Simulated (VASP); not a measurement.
# EuN (P4/mmm) in VASP: a series of runs, part 2 of 2

VASP 6.6.1.

### 3 Relaxation of cell and atoms, PBE, collinear spin, typed start (species swapped into the HgPd type (P4/mmm, No. 123))

Contents of INCAR:

```
ALGO = Normal
EDIFF = 1E-6
EDIFFG = -0.04
ENCUT = 600
GGA = PE
IBRION = 2
ISIF = 3
ISMEAR = 0
ISPIN = 2
LASPH = T
LCHARG = F
LMAXMIX = 6
LORBIT = 11
LREAL = F
LWAVE = F
MAGMOM = 7 0
NELM = 150
NSW = 90
PREC = Accurate
SIGMA = 0.1
```

Contents of KPOINTS:

```
k-points
0
Gamma
  6 6 6
```

Contents of POSCAR:

```
EuN
1.0
    3.0041950100      0.0000000000      0.0000000000
    0.0000000000      3.0041950100      0.0000000000
    0.0000000000      0.0000000000      3.6606143600
Eu N
1 1
Direct
    0.5000000000      0.5000000000      0.5000000000
    0.0000000000      0.0000000000      0.0000000000
```

Potentials or basis: VASP PAW PBE potentials, release 64 (Eu, N).

On the command line:

```sh
cat potpaw_PBE.64/Eu/POTCAR potpaw_PBE.64/N/POTCAR > POTCAR
mpirun -np 1 vasp_std > vasp.out
```

OUTCAR:

```text
EDIFF = 1E-6
   EDIFFG = -0.04
   ENCUT = 600
   GGA = PE
   IBRION = 2
   ISIF = 3
   ISMEAR = 0
   ISPIN = 2
   LASPH = T
   LORBIT = 11
   LREAL = F
   NELM = 150
   NSW = 90
   PREC = Accurate

 ion  position               nearest neighbor table
   1  0.500  0.500  0.500-
   2  0.000  0.000  0.000-

  LATTYP: Found a simple tetragonal cell.
 ALAT       =     3.0041950100
 C/A-ratio  =     1.2185009122

  Lattice vectors:

 A1 = (   3.0041950100,   0.0000000000,   0.0000000000)
 A2 = (   0.0000000000,   3.0041950100,   0.0000000000)
 A3 = (   0.0000000000,   0.0000000000,   3.6606143600)

Analysis of symmetry for initial positions (statically):
=====================================================================
 Subroutine PRICEL returns:
 Original cell was already a primitive cell.

 Routine SETGRP: Setting up the symmetry group for a
 simple tetragonal supercell.

 Subroutine GETGRP returns: Found 16 space group operations
 (whereof 16 operations were pure point group operations)
 out of a pool of 16 trial point group operations.

The static configuration has the point symmetry D_4h.

[... 184 lines left out ...]
  Total        1.2333750      1.2333750     -7.9117991      0.0000000      0.0000000      0.0000000
  in kB       59.8129866     59.8129866   -383.6856994      0.0000000      0.0000000      0.0000000
  external PRESSURE =     -88.0199087 kB  Pullay stress =       0.0000000 kB
[... 167 lines left out ...]
--------------------------------------- Ionic step        6  -------------------------------------------

 number of electron      22.0000006 magnetization       6.0000869

 Free energy of the ion-electron system (eV)
  ---------------------------------------------------
  ext. energy  EPLUGINS =         0.00000000
  ---------------------------------------------------
  free energy    TOTEN  =       -20.68611572 eV

  energy without entropy =      -20.68109925  energy(sigma->0) =      -20.68360748

 E-fermi :   4.3719     XC(G=0): -12.0008

 val. band max:        4.3238426840   @ k =   0.0000   0.0000   0.0000
 cond. band min:       4.3861677910   @ k =   0.5000   0.3333   0.3333
 fundamental gap:      0.0623251070
 Fermi energy:         4.3718776084

 spin component 1

 k-point     1 :       0.0000    0.0000    0.0000
  band No.  band energies     occupation
      1     -36.8434      1.00000
      2     -14.6238      1.00000
      3     -14.6171      1.00000
      4     -14.6171      1.00000
      5      -8.4134      1.00000
      6       3.5238      1.00000
[... 517 lines left out ...]
     18      10.2148      0.00000
     19      10.3756      0.00000

 [... further k-points ...]

 spin component 2

 k-point     1 :       0.0000    0.0000    0.0000
  band No.  band energies     occupation
      1     -33.9688      1.00000
      2     -12.4602      1.00000
      3     -12.4525      1.00000
      4     -12.4525      1.00000
      5      -8.9955      1.00000
      6       4.1807      0.99657
[... 548 lines left out ...]
  FREE ENERGIE OF THE ION-ELECTRON SYSTEM (eV)
  ---------------------------------------------------
  free  energy   TOTEN  =       -20.6861157169 eV

  energy  without entropy=      -20.6810992472  energy(sigma->0) =      -20.68360748

 reached required accuracy - stopping structural energy minimisation

 total charge

# of ion       s       p       d       f       tot
--------------------------------------------------
    1        2.053   5.749   0.527   6.431  14.759
    2        1.253   2.300   0.000   0.000   3.553
--------------------------------------------------
tot          3.306   8.049   0.527   6.431  18.312

 magnetization (x)

# of ion       s       p       d       f       tot
--------------------------------------------------
    1       -0.004  -0.103   0.118   6.298   6.309
    2       -0.018  -0.405   0.000   0.000  -0.423
--------------------------------------------------
tot         -0.022  -0.508   0.118   6.298   5.886
```

OSZICAR:

```text
N       E                     dE             d eps       ncg     rms          rms(c)
DAV:   1     0.129592082823E+03    0.12959E+03   -0.89066E+03  3875   0.553E+03
DAV:   2     0.437733636717E+01   -0.12521E+03   -0.11054E+03  3795   0.365E+02
DAV:   3    -0.172290686156E+02   -0.21606E+02   -0.20426E+02  4642   0.140E+02
[... 111 lines left out ...]
DAV:   6    -0.206861415579E+02    0.64384E-05   -0.40010E-05  5664   0.821E-02    0.249E-01
DAV:   7    -0.206861115728E+02    0.29985E-04   -0.55040E-05  4393   0.284E-01    0.134E-01
DAV:   8    -0.206861173334E+02   -0.57606E-05   -0.67280E-05  5622   0.135E-01    0.604E-02
DAV:   9    -0.206861201069E+02   -0.27735E-05   -0.95085E-06  4874   0.423E-02    0.393E-02
DAV:  10    -0.206861160891E+02    0.40178E-05   -0.39590E-06  2994   0.915E-02    0.168E-02
DAV:  11    -0.206861157169E+02    0.37216E-06   -0.25035E-06  2807   0.235E-02
   6 F= -.20686116E+02 E0= -.20683607E+02  d E =-.134493E-03  mag=     6.0001
```

CONTCAR:

```text
EuN
   1.00000000000000
     3.0744986940686014    0.0000000000000000    0.0000000000000000
     0.0000000000000000    3.0744986940686014    0.0000000000000000
     0.0000000000000000    0.0000000000000000    3.0780510868545399
  Eu              N
     1     1
Direct
     0.5000000000000000    0.5000000000000000    0.5000000000000000
     0.0000000000000000    0.0000000000000000    0.0000000000000000

  0.00000000E+00  0.00000000E+00  0.00000000E+00
  0.00000000E+00  0.00000000E+00  0.00000000E+00
```

Run time: 6.9 min. Hardware: 1 thread of Intel Xeon Platinum 8259CL at 2.50GHz (Skylake/Cascade Lake), shared host; peak memory 0.22 GiB.

What came out:

```
Free energy                                           : -20.6861 eV
Relaxed volume                                        : 14.55 Å³/atom
Relaxed cell                                          : a = 3.074 Å, b = 3.074 Å, c = 3.078 Å, α = 90.00°, β = 90.00°, γ = 90.00°
Space group after relaxing (to 0.05 Å)                : Pm-3m (No. 221)
Energy gained by relaxing                             : 381.0 meV/atom
Ionic steps                                           : 6
Pressure after relaxing                               : -0.1 GPa
Band gap on the k mesh                                : none (metal or under the smearing width)
Net moment                                            : 6.00 μB per cell
Site moments                                          : Eu +6.31; N -0.42 μB
Valence electrons inside the program's atomic spheres : Eu 14.76; N 3.55
```

Stress tensor (GPa, compression positive):
```
 0.01  0.00  0.00
 0.00  0.01  0.00
 0.00  0.00 -0.26
```

The path:
| step | energy change (eV) | largest force (eV/Å) | pressure (GPa) | volume (Å³) |
| --- | --- | --- | --- | --- |
| 1 | 0.0000 | 0.0000 | -8.80 | 33.04 |
| 2 | -0.7229 | 0.0000 | 3.42 | 28.35 |
| 3 | -0.7618 | 0.0000 | -0.15 | 29.10 |
| 4 | -0.7619 | 0.0000 | -0.62 | 29.19 |
| 5 | -0.7620 | 0.0000 | 0.27 | 28.99 |
| 6 | -0.7621 | 0.0000 | -0.08 | 29.10 |

Final structure:
```xyz
2
Lattice="3.0745 0.0000 0.0000 0.0000 3.0745 0.0000 0.0000 0.0000 3.0781" Properties=species:S:1:pos:R:3 pbc="T T T"
Eu    1.5372    1.5372    1.5390
N     0.0000    0.0000    0.0000
```

Caveat: the electronic state changed during the relaxation; spin-orbit coupling is left out, which moves the levels of the heavy elements; a cell with one magnetic atom can't hold antiferromagnetic order, which such compounds often take; without U or exact exchange the f levels are misplaced, which can shift volumes. The state reached can hang on the start; a lower one may exist.

### 4 Single point, PBE, collinear spin, typed start (species swapped into the HgPd type (P4/mmm, No. 123))

Contents of INCAR:

```
SYSTEM = EuN
PREC     = Accurate       ! precision mode
ENCUT    = 520            ! plane-wave cutoff, eV
EDIFF    = 1E-7           ! SCF threshold, eV
ISMEAR   = 0              ! smearing method
SIGMA    = 0.1            ! smearing width, eV
LREAL    = .False.        ! projectors in reciprocal space
LASPH    = .True.         ! aspherical terms in the spheres
NELM     = 150            ! most SCF steps
ALGO     = Normal         ! electronic algorithm
ISIF     = 2              ! what is computed and relaxed
LWAVE    = .False.        ! write WAVECAR
LCHARG   = .True.         ! write CHGCAR
ISPIN    = 2              ! spin polarisation
MAGMOM   = 7 0            ! initial moments
LORBIT   = 11             ! projections on sites
LMAXMIX  = 6              ! l up to which the mixer works
GGA      = PE             ! functional
LELF     = .True.         ! ELF
LVHAR    = .True.       
NBANDS   = 22             ! bands
```

Contents of KPOINTS:

```
Automatic mesh
0
Gamma
  6 6 6
  0 0 0
```

POSCAR is that of step 3.

On the command line:

```sh
cat potpaw_PBE.64/Eu/POTCAR potpaw_PBE.64/N/POTCAR > POTCAR
mpirun -np 1 vasp_std > vasp.out
```

Run time: 1.9 min. Hardware: 1 thread of Intel Xeon Platinum 8259CL at 2.50GHz (Skylake/Cascade Lake), shared host; peak memory 0.2 GiB.

The run converged. Its results:

| Property | Result |
| --- | --- |
| Free energy | -19.9210 eV |
| Pressure | -8.7 GPa |
| Band gap on the k mesh | none (metal or under the smearing width) |
| Net moment | 6.02 μB per cell |
| Site moments | Eu +6.47; N -0.56 μB |
| Valence electrons inside the program's atomic spheres | Eu 14.75; N 3.49 |

Stress tensor (GPa, compression positive):
```
  6.08   0.00   0.00
  0.00   6.08   0.00
  0.00   0.00 -38.32
```

Levels at points of the mesh, in eV from the Fermi level:
Spin up:
```tsv
k point	band 12	band 13	band 14	band 15	band 16	band 17
(0.00, 0.00, 0.00)	-0.41	-0.33	-0.26	0.36	1.49	1.49
(0.50, 0.00, 0.00)	-0.35	-0.26	-0.21	0.62	1.04	6.33
(0.50, 0.50, 0.00)	-0.23	0.07	0.07	0.55	0.96	2.68
(0.00, 0.00, 0.50)	-0.25	-0.25	0.00	0.38	0.38	3.60
(0.50, 0.00, 0.50)	-0.25	-0.19	-0.19	0.60	1.80	3.47
(0.50, 0.50, 0.50)	-0.39	-0.35	-0.32	-0.29	5.38	7.12
```
Spin down:
```tsv
k point	band 5	band 6	band 7	band 8	band 9	band 10	band 11	band 12
(0.00, 0.00, 0.00)	-13.37	-1.11	-0.12	-0.12	0.65	0.94	4.00	4.19
(0.50, 0.00, 0.00)	-12.02	-3.92	-2.30	-0.33	2.31	3.55	4.06	4.08
(0.50, 0.50, 0.00)	-12.28	-2.10	-2.10	-1.07	1.24	3.54	4.00	4.00
(0.00, 0.00, 0.50)	-12.04	-3.87	-0.61	-0.61	1.35	3.78	3.98	4.17
(0.50, 0.00, 0.50)	-12.75	-2.24	-1.49	0.01	1.93	3.90	4.07	4.15
(0.50, 0.50, 0.50)	-11.96	-3.85	-3.61	-3.61	4.13	4.13	4.20	4.36
```

Caveat: spin-orbit coupling is left out, which moves the levels of the heavy elements; a cell with one magnetic atom can't hold antiferromagnetic order, which such compounds often take; without U or exact exchange the f levels are misplaced, which can shift volumes. The state reached can hang on the start; a lower one may exist.
